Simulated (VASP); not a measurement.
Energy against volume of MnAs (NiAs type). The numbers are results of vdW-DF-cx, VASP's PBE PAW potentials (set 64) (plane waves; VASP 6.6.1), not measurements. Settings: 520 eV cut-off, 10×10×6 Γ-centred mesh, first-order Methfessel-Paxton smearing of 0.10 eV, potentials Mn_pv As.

Shape and ions are relaxed at each volume.

| V (Å³/atom) | E (eV/atom) |
|---|---|
| 14.050 | -4.89533 |
| 14.498 | -4.91049 |
| 14.947 | -4.91686 |
| 15.395 | -4.91417 |

Q: Fit these four points and predict the energy of the run at 15.843 Å³/atom.

A: A cubic in V^(−2/3), the third-order Birch-Murnaghan form, passes through the four points with V0 = 15.04 Å³/atom and B0 = 109 GPa, and gives -4.9024 eV/atom there. The run gave -4.9052 eV/atom, -2.8 meV/atom from the fit; all five points give B0 = 95 GPa.

The compound is MnAs in the NiAs type structure. It was relaxed first, which changed the volume by -12 %.
